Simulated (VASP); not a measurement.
```xyz
63
Lattice="7.1466 0.0000 0.0000 0.0000 7.1466 0.0000 0.0000 0.0000 7.1466" Properties=species:S:1:pos:R:3 pbc="T T T"
C      3.5733     0.0000     0.0000
C      4.4890     0.9412     0.8972
C      5.3600     1.7438    -0.0232
C      6.2532     2.6979     0.9237
C      5.3480    -0.0435     1.7654
C      6.2943     0.8646     2.6752
C      0.0000     0.0000     0.0000
C      0.8933     0.8933     0.8933
C      1.7866     1.7866     0.0000
C      2.7050     2.6969     0.8901
C      3.5437     3.5724    -0.0128
C      4.4643     4.4532     0.9272
C      5.3599     5.3599     0.0000
C      6.2532     6.2532     0.8933
C      1.7866     0.0000     1.7866
C      2.7019     0.8846     2.7207
C      3.5413     1.8108     1.7789
C      5.3525     3.5867     1.7889
C      6.2447     4.4166     2.6391
C      3.5943     0.0024     3.5929
C      4.5122     0.9116     4.4218
C      5.3408     1.7959     3.5467
C      6.2998     2.7245     4.5015
C      5.3599     0.0000     5.3599
C      6.2532     0.8933     6.2532
C      0.0000     3.5733     0.0000
C      0.8933     4.4666     0.8933
C      1.7866     5.3599     0.0000
C      2.6800     6.2532     0.8933
C      0.0000     1.7866     1.7866
C      0.8933     2.6800     2.6800
C      1.8243     3.5509     1.7842
C      2.7097     4.4884     2.6446
C      3.5892     5.3168     1.7723
C      4.4666     6.2532     2.6800
C      0.0000     0.0000     3.5733
C      0.8933     0.8933     4.4666
C      1.7421     1.7908     3.5841
C      2.7129     2.7242     4.4293
C      4.4390     4.4741     4.4335
C      5.3882     5.3957     3.5266
C      6.2532     6.2532     4.4666
C      1.7866     0.0000     5.3599
C      2.6800     0.8933     6.2532
C      3.5952     1.8212     5.3267
C      4.4666     2.6800     6.2532
C      5.3263     3.5267     5.3380
C      6.2532     4.4666     6.2532
C      0.0000     5.3599     1.7866
C      0.8933     6.2532     2.6800
C      0.0000     3.5733     3.5733
C      0.8933     4.4666     4.4666
C      1.7866     5.3599     3.5733
C      2.6800     6.2532     4.4666
C      0.0000     1.7866     5.3599
C      0.8933     2.6800     6.2532
C      1.7866     3.5733     5.3599
C      2.6800     4.4666     6.2532
C      3.5733     5.3599     5.3599
C      4.4666     6.2532     6.2532
C      0.0000     5.3599     5.3599
C      0.8933     6.2532     6.2532
N      3.5463     3.5892     3.5365
```
Cell charge -1.

These are PBE GGA, VASP's PBE PAW potentials (set 64) (plane waves; VASP 6.6.1) values and carry that method's errors. Numerical set-up: PREC = Normal, LREAL = Auto, ISYM = 0, NELECT = 254.0, EDIFF = 1E-5, 400 eV cut-off, 1×1×1 Γ-centred mesh, Gaussian smearing of 0.050 eV, potentials C N.

The cell is charged, with a uniform compensating background. The supercell is sampled at Γ alone, which is coarse: total energies, pressure and levels can be off, energies of defects by several tenths of an eV.

Problem. The ions are relaxed. What does this cell relax into?

Solution. 
```xyz
63
Lattice="7.1466 0.0000 0.0000 0.0000 7.1466 0.0000 0.0000 0.0000 7.1466" Properties=species:S:1:pos:R:3 pbc="T T T"
C      3.5821     7.1362     7.1308
C      4.4571     0.8987     0.8936
C      5.3596     1.7901     7.1448
C      6.2511     2.6916     0.8938
C      5.3596     0.0035     1.7850
C      6.2517     0.8986     2.6867
C      0.0014     0.0015     7.1434
C      0.8942     0.8950     0.8906
C      1.7848     1.7896     7.1346
C      2.7010     2.6679     0.9047
C      3.5813     3.5685     0.0039
C      4.4814     4.4475     0.9053
C      5.3601     5.3645     7.1350
C      6.2538     6.2551     0.8906
C      1.7844     7.1394     1.7844
C      2.7012     0.9103     2.6630
C      3.5132     1.7060     1.7003
C      5.4435     3.6342     1.7018
C      6.2394     4.4478     2.6633
C      3.5818     0.0097     3.5632
C      4.4826     0.9111     4.4423
C      5.4451     1.7066     3.6296
C      6.2404     2.6679     4.4433
C      5.3608     7.1402     5.3600
C      6.2541     0.8953     6.2508
C      0.0133     3.5676     7.1311
C      0.9028     4.4643     0.8958
C      1.7918     5.3578     0.0017
C      2.6850     6.2461     0.8955
C      0.0000     1.7901     1.7851
C      0.8956     2.6804     2.6753
C      1.8044     3.5642     1.7995
C      2.6831     4.4667     2.7184
C      3.5861     5.3447     1.7995
C      4.4693     6.2544     2.6750
C      0.0140     7.1362     3.5631
C      0.9039     0.9010     4.4600
C      1.8049     1.8054     3.5590
C      2.6837     2.7247     4.4603
C      4.4251     4.4662     4.4601
C      5.3451     5.3452     3.5585
C      6.2489     6.2463     4.4594
C      1.7920     0.0073     5.3529
C      2.6856     0.9013     6.2402
C      3.5864     1.8058     5.3388
C      4.4692     2.6804     6.2490
C      5.3447     3.5637     5.3389
C      6.2486     4.4643     6.2407
C      0.0094     5.3647     1.7847
C      0.8964     6.2530     2.6767
C      7.1414     3.5687     3.5639
C      0.8859     4.4675     4.4624
C      1.7786     5.3721     3.5708
C      2.6829     6.2651     4.4620
C      0.0101     1.7891     5.3607
C      0.8964     2.6815     6.2482
C      1.7784     3.5762     5.3666
C      2.6827     4.4671     6.2592
C      3.5741     5.3714     5.3660
C      4.4682     6.2530     6.2481
C      7.1430     5.3582     5.3527
C      0.8948     6.2550     6.2498
N      3.4848     3.6652     3.6585
```
Cell charge -1.

Problem. How much energy does the relaxation gain?

Solution. The energy (σ→0) changes by -34.6 meV/atom, in 13 ionic steps.

The cell is a supercell with a defect, built from C (diamond): N_C-vac_C, charge -1. The run is not spin-polarised, so no state with unpaired spins was tried.
